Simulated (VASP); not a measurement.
All values below come from PBEsol GGA, VASP's PBE PAW potentials (set 64) (plane waves; VASP).

Input for VASP

**POSCAR**
```
GaSe
1
    3.7494099240     0.0000000000     0.0000000000
   -1.8747049619     3.2470837943     0.0000000000
    0.0000000000     0.0000000000    16.1567486994
Ga Se
4 4
Direct
  0.3333330000   0.6666670000   0.1747698740
  0.6666670000   0.3333330000   0.8252301260
  0.6666670000   0.3333330000   0.6747698740
  0.3333330000   0.6666670000   0.3252301260
  0.3333330000   0.6666670000   0.6023288430
  0.6666670000   0.3333330000   0.3976711570
  0.6666670000   0.3333330000   0.1023288430
  0.3333330000   0.6666670000   0.8976711570
```

INCAR:
```
SYSTEM=GaSe
PREC=Accurate; ENCUT=400; LREAL=F
LASPH=T; ICHARG=11
EDIFF=1E-7; NELM=100; ALGO=Normal
LMAXMIX=4
ISMEAR=0; SIGMA=0.05
GGA=PS
LWAVE=F; LCHARG=F; LORBIT=11
```

### KPOINTS
```
k-points along high-symmetry lines
10
Line-mode
Reciprocal
  0.000000   0.000000   0.000000 ! GAMMA
  0.500000   0.000000   0.000000 ! M

  0.500000   0.000000   0.000000 ! M
  0.333333   0.333333   0.000000 ! K

  0.333333   0.333333   0.000000 ! K
  0.000000   0.000000   0.000000 ! GAMMA

  0.000000   0.000000   0.000000 ! GAMMA
  0.000000   0.000000   0.500000 ! A

  0.000000   0.000000   0.500000 ! A
  0.500000   0.000000   0.500000 ! L

  0.500000   0.000000   0.500000 ! L
  0.333333   0.333333   0.500000 ! H

  0.333333   0.333333   0.500000 ! H
  0.000000   0.000000   0.500000 ! A

  0.500000   0.000000   0.500000 ! L
  0.500000   0.000000   0.000000 ! M

  0.333333   0.333333   0.500000 ! H
  0.333333   0.333333   0.000000 ! K
```

POTCAR, in this order: Ga_d Se (PBE.64 set). Program: vasp_std. Read from the step before: CHGCAR.

The run wrote:

OUTCAR:
```
 ion  position               nearest neighbor table
   1  0.333  0.667  0.175-   4 2.43   7 2.46   7 2.46   7 2.46
   2  0.667  0.333  0.825-   3 2.43   8 2.46   8 2.46   8 2.46
   3  0.667  0.333  0.675-   2 2.43   5 2.46   5 2.46   5 2.46
   4  0.333  0.667  0.325-   1 2.43   6 2.46   6 2.46   6 2.46
   5  0.333  0.667  0.602-   3 2.46   3 2.46   3 2.46
   6  0.667  0.333  0.398-   4 2.46   4 2.46   4 2.46
   7  0.667  0.333  0.102-   1 2.46   1 2.46   1 2.46
   8  0.333  0.667  0.898-   2 2.46   2 2.46   2 2.46
  LATTYP: Found a hexagonal cell.
 ALAT       =     3.7494099240
 C/A-ratio  =     4.3091443792
 Subroutine PRICEL returns:
 Original cell was already a primitive cell.
 Subroutine GETGRP returns: Found 24 space group operations
The static configuration has the point symmetry D_3d.
 The point group associated with its full space group is D_6h.
The dynamic configuration has the point symmetry D_3d.
 Subroutine INISYM returns: Found 24 space group operations
   k-points           NKPTS =     90   k-points in BZ     NKDIM =     90   number of bands    NBANDS=     45
   number of dos      NEDOS =    301   number of ions     NIONS =      8
   total plane-waves  NPLWV =  62208
   dimension x,y,z NGX =    24 NGY =   24 NGZ =  108
   dimension x,y,z NGXF=    48 NGYF=   48 NGZF=  216
   ions per type =               4   4
   PREC   = accura    normal or accurate (medium, high low for compatibility)
   ISTART =      0    job   : 0-new  1-cont  2-samecut
   ICHARG =     11    charge: 1-file 2-atom 10-const
   ISPIN  =      1    spin polarized calculation?
   LNONCOLLINEAR =      F non collinear calculations
   LSORBIT =      F    spin-orbit coupling
   INIWAV =      1    electr: 0-lowe 1-rand  2-diag
   ENCUT  =  400.0 eV  29.40 Ry    5.42 a.u.   6.11  6.11 26.35*2*pi/ulx,y,z
   NELM   =    100;   NELMIN=  2; NELMDL= -5     # of ELM steps
   EDIFF  = 0.1E-06   stopping-criterion for ELM
   LREAL  =      F    real-space projection
   NLSPLINE    = F    spline interpolate recip. space projectors
   LMAXMIX     =    4 max onsite mixed and CHGCAR
   VOSKOWN=      0    Vosko Wilk Nusair interpolation
   EDIFFG = 0.1E-05   stopping-criterion for IOM
...
```

**OSZICAR**
```
       N       E                     dE             d eps       ncg     rms          rms(c)
DAV:   1     0.664624498032E+03    0.66462E+03   -0.30471E+04  8563   0.203E+03
DAV:   2     0.798045977088E+02   -0.58482E+03   -0.56990E+03  8803   0.549E+02
DAV:   3    -0.236817083248E+02   -0.10349E+03   -0.98814E+02  9855   0.166E+02
DAV:   4    -0.305323214793E+02   -0.68506E+01   -0.67769E+01  9653   0.441E+01
DAV:   5    -0.307843743932E+02   -0.25205E+00   -0.25116E+00 10200   0.787E+00
DAV:   6    -0.307929549902E+02   -0.85806E-02   -0.85784E-02 11416   0.149E+00
DAV:   7    -0.307931223313E+02   -0.16734E-03   -0.16732E-03 11624   0.184E-01
DAV:   8    -0.307931247142E+02   -0.23829E-05   -0.23829E-05 11546   0.242E-02
DAV:   9    -0.307931247639E+02   -0.49629E-07   -0.49590E-07  8878   0.304E-03
   1 F= -.30793125E+02 E0= -.30793125E+02  d E =-.346390E-15
```

**OUTCAR**
```
 val. band max:        3.2186974528   @ k =   0.0000   0.0000   0.0000

 cond. band min:       4.1527326335   @ k =   0.0000   0.0000   0.0000



 k-point     1 :       0.0000    0.0000    0.0000
  band No.  band energies     occupation
      1     -11.8859      2.00000
      2     -11.8853      2.00000
      3     -11.7553      2.00000
      4     -11.7553      2.00000
      5     -11.7553      2.00000
      6     -11.7553      2.00000
      7     -11.6915      2.00000
      8     -11.6915      2.00000
      9     -11.6914      2.00000
     10     -11.6914      2.00000
     11     -11.6901      2.00000
     12     -11.6901      2.00000
     13     -11.6900      2.00000
     14     -11.6900      2.00000
     15     -11.5550      2.00000
     16     -11.5433      2.00000
     17     -11.5320      2.00000
     18     -11.5320      2.00000
     19     -11.5318      2.00000
     20     -11.5318      2.00000
     21     -11.0475      2.00000
     22     -10.8796      2.00000
     23     -10.8076      2.00000
     24     -10.6305      2.00000
     25      -3.8866      2.00000
     26      -3.5257      2.00000
     27      -1.4729      2.00000
     28      -0.4583      2.00000
     29       1.6460      2.00000
     30       1.8387      2.00000
     31       1.8388      2.00000
     32       1.9434      2.00000
     33       1.9434      2.00000
     34       1.9661      2.00000
     35       1.9661      2.00000
     36       2.0765      2.00000
     37       2.0765      2.00000
     38       3.2187      2.00000
     39       4.1527      0.00000
     40       5.0801      0.00000
     41       5.3720      0.00000
     42       5.4787      0.00000
     43       7.1940      0.00000
     44       7.2341      0.00000
     45       7.2705      0.00000

 k-point     2 :       0.0556    0.0000    0.0000
  band No.  band energies     occupation
      1     -11.8864      2.00000
      2     -11.8855      2.00000
      3     -11.7668      2.00000
      4     -11.7652      2.00000
...
```

The density is held fixed in this step, so its total energy and stress have no physical meaning. Without a dispersion term in the relaxation, distances and binding between the weakly bound layers, chains or molecules are unreliable, and so is what depends on them.

The structure comes from a computed database's GaSe entry (P6_3/mmc), a phase known from measurement. It was relaxed first.
